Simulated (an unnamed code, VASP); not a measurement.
# Pt2SeS in two plane-wave programs, part 2 of 2

Aim: how closely do two programs agree when they are given the same cell, functional and k mesh? The cell is generated by rule, not measured, and may not be a known phase. The cell is taken from a series of runs on this material, whose earlier steps may have relaxed, scaled, displaced or heated it; both programs get it as it stands.

VASP 6.6.1 and the unnamed code.

So far. Step 5 (unnamed code: single point, LDA, pair 2): The run ends at a pressure of -0.07 GPa, with forces up to 0.018 eV/Å.

## Step 6: VASP: single point, LDA, pair 2

Level of this step: LDA; plane waves and PAW (Pt, S, Se); invented cell (VASP).

The same cell, functional (in two slightly different forms), mesh and smearing now go to VASP, with its own data sets.

File INCAR:

```
SYSTEM = Pt2SeS
PREC = Accurate
ENCUT = 500
EDIFF = 1E-06
NELM = 120
ISMEAR = 0
SIGMA = 0.02
LREAL = .FALSE.
ALGO = Normal
GGA = PW92
NBANDS = 40
LASPH = .TRUE.
LORBIT = 11
LWAVE = .FALSE.
LCHARG = .FALSE.
ISIF = 2
GGA_COMPAT = .FALSE.
EFERMI = MIDGAP
KPAR = 2
```

File POSCAR:

```
Pt2SeS
1.0
   -3.5271250410     -3.5271250410      0.0000000000
   -3.5271250410      3.5271250410      0.0000000000
    0.0000000000      0.0000000000     -6.2144618652
Pt S Se
4 2 2
Direct
    0.7556703405      0.2556703405      0.9890672761
    0.2443296595      0.7443296595      0.9890672761
    0.2556703405      0.2443296595      0.5109327239
    0.7443296595      0.7556703405      0.5109327239
    0.5000000000      0.5000000000      0.7500000000
    0.0000000000      0.0000000000      0.7500000000
    0.0000000000      0.0000000000      0.2500000000
    0.5000000000      0.5000000000      0.2500000000
```

File KPOINTS:

```
Automatic mesh
0
Gamma
6 6 6
0 0 0
```

PAW data sets: Pt, S and Se (LDA family, release 64).

Started as:

```sh
$ mpirun -np 2 vasp_std
```

Numbers of over 12 decimals in the logs are rounded to 6 here.

The log of the run:

```text
[banner, memory and clock lines left out]
running    2 mpi-ranks, on    1 nodes
[...]
[... a notice as in an earlier step ...]

 LDA part: xc-table for (Slater(with rela. corr.)+PW92), standard interpolation
 POSCAR, INCAR and KPOINTS ok, starting setup
[...]
entering main loop
       N       E                     dE             d eps       ncg     rms          rms(c)
DAV:   1     0.375306481351E+03    0.37531E+03   -0.29701E+04  3200   0.142E+03
DAV:   2    -0.286137510061E+02   -0.40392E+03   -0.38189E+03  3680   0.284E+02
DAV:   3    -0.518833717299E+02   -0.23270E+02   -0.22622E+02  3896   0.654E+01
DAV:   4    -0.523646972151E+02   -0.48133E+00   -0.48016E+00  3704   0.102E+01
[...]
DAV:  11    -0.503990536661E+02    0.19534E-04   -0.71600E-05  3704   0.416E-02    0.394E-02
DAV:  12    -0.503990437269E+02    0.99393E-05   -0.55630E-05  3672   0.337E-02    0.213E-02
DAV:  13    -0.503990436239E+02    0.10298E-06   -0.47971E-06  3600   0.100E-02
   1 F= -.50399044E+02 E0= -.50399044E+02  d E =-.223068E-13
```

OUTCAR, selected parts (step 6):

```text
  Total        0.1114633      0.1114633      0.2974925      0.0000000      0.0000000      0.0000000
  in kB        1.1549604      1.1549604      3.0825585      0.0000000      0.0000000      0.0000000
  external PRESSURE =       1.7974931 kB  Pullay stress =       0.0000000 kB

 POSITION                                       TOTAL-FORCE (eV/Angst)
 -----------------------------------------------------------------------------------
     -3.56713     -1.76356     -6.14652        -0.020804     -0.000000      0.011212
     -3.48713      1.76356     -6.14652         0.020804     -0.000000      0.011212
     -1.76356     -0.04000     -3.17517         0.000000     -0.020804     -0.011212
     -5.29069      0.04000     -3.17517         0.000000      0.020804     -0.011212
     -3.52713      0.00000     -4.66085         0.000000     -0.000000      0.000000
      0.00000      0.00000     -4.66085         0.000000     -0.000000      0.000000
      0.00000      0.00000     -1.55362         0.000000     -0.000000      0.000000
     -3.52713      0.00000     -1.55362         0.000000     -0.000000      0.000000
 -----------------------------------------------------------------------------------
    total drift:                               -0.000000     -0.000000      0.000000

  FREE ENERGIE OF THE ION-ELECTRON SYSTEM (eV)
  ---------------------------------------------------
  free  energy   TOTEN  =       -50.3990436239 eV

  energy  without entropy=      -50.3990436239  energy(sigma->0) =      -50.39904362

[... 2 parts as in an earlier step ...]

[... 1 further part left out ...]
[key lines of the parts left out:]
E-fermi :   6.3731
```

The run ends at a pressure of 0.18 GPa, with forces up to 0.024 eV/Å.

## Step 7: Side by side

What differs besides the data sets and the points named for the pairs above, as far as they apply: the data sets hold 116 valence electrons in the unnamed code (on its default PAW (the set named soft_2) files) and 64 in VASP. Total energies have different zeros and are not compared.

Compared:

```tsv
quantity	unnamed code	VASP	difference
pressure (GPa)	-0.07	0.18	-0.25
gap on the k mesh (eV)	0.260	0.191	+0.070
```

The largest component of a force difference here is 11 meV/Å. A gap on the mesh is an upper bound, since the band edges may lie between its points; neither run holds spin-orbit coupling, which can move the band edges of a compound of Pt.

## Step 8: VASP: single point, LDA, pair 3

A single point takes one fixed geometry, so differences don't come from the geometry; what else differs is listed under the comparison.

INCAR: that of step 6 with these lines changed.

```diff
@@ -17,3 +17,2 @@
 GGA_COMPAT = .FALSE.
-EFERMI = MIDGAP
 KPAR = 2
```

File POSCAR:

```
Pt2SeS
1.0
   -3.5271250410     -3.5271250410      0.0000000000
   -3.5271250410      3.5271250410      0.0000000000
    0.0000000000      0.0000000000     -6.2144618652
Pt S Se
4 2 2
Direct
    0.7953627241      0.2953627241      0.9890672761
    0.2046372759      0.7046372759      0.9890672761
    0.2953627241      0.2046372759      0.5109327239
    0.7046372759      0.7953627241      0.5109327239
    0.5000000000      0.5000000000      0.7500000000
    0.0000000000      0.0000000000      0.7500000000
    0.0000000000      0.0000000000      0.2500000000
    0.5000000000      0.5000000000      0.2500000000
```

KPOINTS is that of step 6.

Started as:

```sh
$ mpirun -np 2 vasp_std
```

The log of the run:

```text
[... set-up lines as in an earlier step ...]
 entering main loop
       N       E                     dE             d eps       ncg     rms          rms(c)
DAV:   1     0.373384137786E+03    0.37338E+03   -0.29695E+04  3200   0.142E+03
DAV:   2    -0.287817370960E+02   -0.40217E+03   -0.38086E+03  3696   0.283E+02
DAV:   3    -0.517972538129E+02   -0.23016E+02   -0.22326E+02  3888   0.653E+01
DAV:   4    -0.523049928442E+02   -0.50774E+00   -0.50625E+00  3736   0.105E+01
[...]
DAV:  12    -0.503509253551E+02    0.11420E-04   -0.10992E-04  3664   0.541E-02    0.274E-02
DAV:  13    -0.503509222616E+02    0.30935E-05   -0.13878E-05  3640   0.227E-02    0.122E-02
DAV:  14    -0.503509222312E+02    0.30422E-07   -0.14919E-06  2216   0.703E-03
   1 F= -.50350922E+02 E0= -.50350786E+02  d E =-.272783E-03
```

OUTCAR, selected parts (step 8):

```text
  Total       -1.6996878     -1.6996878     -1.1726363      0.0000000      0.0000000      0.0000000
  in kB      -17.6118310    -17.6118310    -12.1506270      0.0000000      0.0000000      0.0000000
  external PRESSURE =     -15.7914297 kB  Pullay stress =       0.0000000 kB

 POSITION                                       TOTAL-FORCE (eV/Angst)
 -----------------------------------------------------------------------------------
     -3.84713     -1.76356     -6.14652         0.355558      0.000000      0.042014
     -3.20713      1.76356     -6.14652        -0.355558      0.000000      0.042014
     -1.76356     -0.32000     -3.17517         0.000000      0.355558     -0.042014
     -5.29069      0.32000     -3.17517         0.000000     -0.355558     -0.042014
     -3.52713      0.00000     -4.66085         0.000000      0.000000      0.000000
      0.00000      0.00000     -4.66085         0.000000      0.000000      0.000000
      0.00000      0.00000     -1.55362        -0.000000     -0.000000      0.000000
     -3.52713      0.00000     -1.55362        -0.000000      0.000000      0.000000
 -----------------------------------------------------------------------------------
    total drift:                               -0.000000      0.000000      0.000000

  FREE ENERGIE OF THE ION-ELECTRON SYSTEM (eV)
  ---------------------------------------------------
  free  energy   TOTEN  =       -50.3509222312 eV

  energy  without entropy=      -50.3506494482  energy(sigma->0) =      -50.35078584

[... 2 parts as in an earlier step ...]

[... 1 further part left out ...]
[key lines of the parts left out:]
E-fermi :   6.6486
```

The run ends at a pressure of -1.58 GPa, with forces up to 0.36 eV/Å.

## Step 9: unnamed code: single point, LDA, pair 3

The same cell, functional (in two slightly different forms), mesh and smearing now go to the unnamed code, which takes its cutoff from its data sets.

The cell is taken from a series of runs on this material, whose earlier steps may have relaxed, scaled, displaced or heated it; both programs get it as it stands.

File input.yaml:

```yaml
crystal:
  lattice:
    - [-3.527125041, -3.527125041, 0.0]
    - [-3.527125041, 3.527125041, 0.0]
    - [0.0, 0.0, -6.2144618652]
  atoms:
    - { symbol: Pt, position: [0.7953627241, 0.2953627241, 0.9890672761] }
    - { symbol: Pt, position: [0.2046372759, 0.7046372759, 0.9890672761] }
    - { symbol: Pt, position: [0.2953627241, 0.2046372759, 0.5109327239] }
    - { symbol: Pt, position: [0.7046372759, 0.7953627241, 0.5109327239] }
    - { symbol: S, position: [0.5, 0.5, 0.75] }
    - { symbol: S, position: [1.0, 1.0, 0.75] }
    - { symbol: Se, position: [1.0, 0.0, 0.25] }
    - { symbol: Se, position: [0.5, 0.5, 0.25] }
kpoints:
  mp_grid: { grid: [6, 6, 6] }
hamiltonian:
  xc: lda
scf:
  occupations: { method: gaussian, width: 0.02 }
output:
  forces: true
  stress: true
  eigenvalues: true
```

Started as:

```sh
$ dft run input.yaml --threads 8 --pin off --max-ram 14336MiB --backend cpu --events-out ev --progress --plain --runs-dir out
```

The log of the run:

```text
[...]
Crystal: 8 atoms, lattice volume = 154.623 Å³
Basis set: ecut = 420 eV, 3065 PW (Γ)
Bands: 70, of which v1, the nominal top of the filled ones, is band 58 counted from 1 (57 counted from 0)
Symmetry: 8 space group operations
[...]
k-points: 40 of 216 (time reversal used)
[...]
k-point 0: bands = [... 54 lower, 11.2612, 11.7939, 12.6554, 13.0179, 13.0179, 13.7724, 15.4159, 16.0809, ... 5 higher]
  k-point 1: bands = [... 54 lower, 11.2783, 11.4460, 12.8442, 12.9446, 12.9446, 14.0197, 15.7201, 15.7201, ... 5 higher]
  k-point 2: bands = [... 54 lower, 11.8267, 11.8267, 12.7079, 12.7079, 13.3206, 14.6388, 15.1054, 15.1054, ... 5 higher]
  k-point 39: bands = [... 54 lower, 11.2680, 11.2680, 12.0755, 12.0755, 14.2664, 14.2664, 16.0914, 16.0914, ... 5 higher]
[key lines of the parts left out:]
SCF converged after 7 iterations
Free energy (F): -61488.219236 eV
Fermi energy:    12.951048 eV
P = ⅓ Tr σ = -1.8208 GPa (-18.208 kbar)
```

It took 3.1 s on 8 threads of Intel Xeon Platinum 8488C (Sapphire Rapids), shared host; peak memory 0.91 GiB.

The run ends at a pressure of -1.82 GPa, with forces up to 0.37 eV/Å.

## Step 10: Differences

What differs besides the data sets and the points named for the pairs above, as far as they apply: the data sets hold 116 valence electrons in the unnamed code (on its default PAW (the set named soft_2) files) and 64 in VASP. Total energies have different zeros and are not compared.

Compared:

```tsv
quantity	unnamed code	VASP	difference
pressure (GPa)	-1.82	-1.58	-0.24
```

Forces (eV/Å; atoms numbered as in POSCAR):

```tsv
atom	unnamed code x, y, z	VASP x, y, z
Pt1	0.373, 0.000, 0.031	0.356, 0.000, 0.042
Pt2	-0.373, 0.000, 0.031	-0.356, 0.000, 0.042
Pt3	0.000, 0.373, -0.031	0.000, 0.356, -0.042
Pt4	0.000, -0.373, -0.031	0.000, -0.356, -0.042
S5	0.000, 0.000, 0.000	0.000, 0.000, 0.000
S6	0.000, 0.000, 0.000	0.000, 0.000, 0.000
Se7	0.000, 0.000, 0.000	0.000, 0.000, 0.000
Se8	0.000, 0.000, 0.000	0.000, 0.000, 0.000
```

The forces differ by 8.5 meV/Å r.m.s., which is 5.8 % of the r.m.s. force of 0.146 eV/Å (both taken over all components).

## Step 11: Results

```json
{
  "difference in gap on the k mesh (single point, LDA, pair 1)": "0.070 eV",
  "difference in gap on the k mesh (single point, LDA, pair 2)": "0.070 eV",
  "r.m.s. force difference (single point, LDA, pair 3)": "8.5 meV/Å"
}
```

What this shows: The difference in gap on the k mesh is 0.070 eV (single point, LDA, pair 1), within the 0.08 eV picked in this series as the mark of a large difference. The data sets hold unlike numbers of valence electrons (116 in the unnamed code and 64 in VASP), so part of the differences may come from the potentials. 4 further pairs of this series are not shown here. Such differences can come from data sets, numerical settings and the points named under the comparisons, not from the functional's error against experiment.

[Lines on the potential files, build, host, timing and source positions are cut from VASP's logs without a mark.]

[Logs are printed without paths, hosts, clocks, repeated set-up lines and the standing remarks that a program may print on its own settings, such as how far it seeks lower states.]

[Hosts, paths, dates, database ids (printed as entryN), source tags and the programs' standing remarks are cut or masked in the printed files.]

[VASP runs that did not converge can be left out without a line of their own.]
